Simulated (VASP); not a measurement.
A run of VASP 6.6.1:

INCAR

```
PREC = Accurate ; ENCUT = 520
EDIFF = 1E-6 ; ISMEAR = 0
SIGMA = 0.03 ; LREAL = F
LASPH = T ; NELM = 150
ALGO = Normal ; ISIF = 2
LWAVE = F ; LCHARG = F
ISPIN = 2 ; MAGMOM = 3 0 0
LORBIT = 11 ; LMAXMIX = 4
LDIPOL = T ; IDIPOL = 3
DIPOL = 0.5 0.5 0.500 ; GGA = CA
NBANDS = 23 ; AMIX = 0.2
BMIX = 1E-4 ; AMIX_MAG = 0.8
BMIX_MAG = 1E-4 ; LVHAR = T
LVACPOTAV = T ; KPAR = 2
```

Contents of KPOINTS:

```
regular mesh
0
Gamma
  12 12 1
```

The input POSCAR:

```
CrSe2                                   
1.0
    3.1737603828     -0.0000000000      0.0000000000
   -1.5868801914      2.7485571135      0.0000000000
    0.0000000000      0.0000000000     21.1491179500
  Cr              Se            
     1     2
Direct
     1.0000000000000000    0.0000000000000000    0.5000000000000000
     0.3333333300000021    0.6666666699999979    0.5744503498551803
     0.3333333300000021    0.6666666699999979    0.4255496501448197
```

File KPOINTS_OPT:

```
explicit points
67
Reciprocal
 0.0000000000  0.0000000000  0.0000000000 1
 0.0357142900  0.0000000000  0.0000000000 1
 0.0714285700  0.0000000000  0.0000000000 1
 0.1071428600  0.0000000000  0.0000000000 1
 0.1428571400  0.0000000000  0.0000000000 1
 0.1785714300  0.0000000000  0.0000000000 1
 0.2142857100  0.0000000000  0.0000000000 1
 0.2500000000  0.0000000000  0.0000000000 1
 0.2857142900  0.0000000000  0.0000000000 1
 0.3214285700  0.0000000000  0.0000000000 1
 0.3571428600  0.0000000000  0.0000000000 1
 0.3928571400  0.0000000000  0.0000000000 1
 0.4285714300  0.0000000000  0.0000000000 1
 0.4642857100  0.0000000000  0.0000000000 1
 0.5000000000  0.0000000000  0.0000000000 1
 0.4791666700  0.0416666700  0.0000000000 1
 0.4583333300  0.0833333300  0.0000000000 1
 0.4375000000  0.1250000000  0.0000000000 1
 0.4166666700  0.1666666700  0.0000000000 1
 0.3958333300  0.2083333300  0.0000000000 1
 0.3750000000  0.2500000000  0.0000000000 1
 0.3541666700  0.2916666700  0.0000000000 1
 0.3333333300  0.3333333300  0.0000000000 1
 0.3137254900  0.3137254900  0.0000000000 1
 0.2941176500  0.2941176500  0.0000000000 1
 0.2745098000  0.2745098000  0.0000000000 1
 0.2549019600  0.2549019600  0.0000000000 1
 0.2352941200  0.2352941200  0.0000000000 1
 0.2156862700  0.2156862700  0.0000000000 1
 0.1960784300  0.1960784300  0.0000000000 1
 0.1764705900  0.1764705900  0.0000000000 1
 0.1568627500  0.1568627500  0.0000000000 1
 0.1372549000  0.1372549000  0.0000000000 1
 0.1176470600  0.1176470600  0.0000000000 1
 0.0980392200  0.0980392200  0.0000000000 1
 0.0784313700  0.0784313700  0.0000000000 1
 0.0588235300  0.0588235300  0.0000000000 1
 0.0392156900  0.0392156900  0.0000000000 1
 0.0196078400  0.0196078400  0.0000000000 1
 0.0000000000  0.0000000000  0.0000000000 1
 0.0000000000  0.0000000000  0.0000000000 1
 0.0064063000 -0.0032031500  0.0000000000 1
-0.0064063000  0.0032031500  0.0000000000 1
 0.0186850400 -0.0093425200  0.0000000000 1
-0.0186850400  0.0093425200  0.0000000000 1
 0.0000000000  0.0055480200  0.0000000000 1
 0.0000000000 -0.0055480200  0.0000000000 1
 0.0000000000  0.0161817200  0.0000000000 1
 0.0000000000 -0.0161817200  0.0000000000 1
 0.5000000000  0.0000000000  0.0000000000 1
 0.5064063000 -0.0032031500  0.0000000000 1
 0.4935937000  0.0032031500  0.0000000000 1
 0.5186850400 -0.0093425200  0.0000000000 1
 0.4813149600  0.0093425200  0.0000000000 1
 0.5000000000  0.0055480200  0.0000000000 1
 0.5000000000 -0.0055480200  0.0000000000 1
 0.5000000000  0.0161817200  0.0000000000 1
 0.5000000000 -0.0161817200  0.0000000000 1
 0.3333333300  0.3333333300  0.0000000000 1
 0.3397396300  0.3301301800  0.0000000000 1
 0.3269270300  0.3365364800  0.0000000000 1
 0.3520183700  0.3239908100  0.0000000000 1
 0.3146482900  0.3426758500  0.0000000000 1
 0.3333333300  0.3388813500  0.0000000000 1
 0.3333333300  0.3277853100  0.0000000000 1
 0.3333333300  0.3495150500  0.0000000000 1
 0.3333333300  0.3171516100  0.0000000000 1
```

Potentials or basis: VASP PAW LDA potentials, release 64 (Cr_pv, Se).

Run with:

```bash
$ cat potpaw_LDA.64/Cr_pv/POTCAR potpaw_LDA.64/Se/POTCAR > POTCAR
$ mpirun -np 2 vasp_std > vasp.out
```

Hardware: 2 MPI ranks on Intel(R) Xeon(R) Platinum 8559C (Emerald Rapids), with other jobs on the host.

**Question.** Estimate the wall time of this run.

**Answer.** It took 110 s on 2 MPI ranks on Intel(R) Xeon(R) Platinum 8559C (Emerald Rapids), on a shared host, peak memory 0.36 GiB a rank. Counts: scf iterations 51, k points 19.
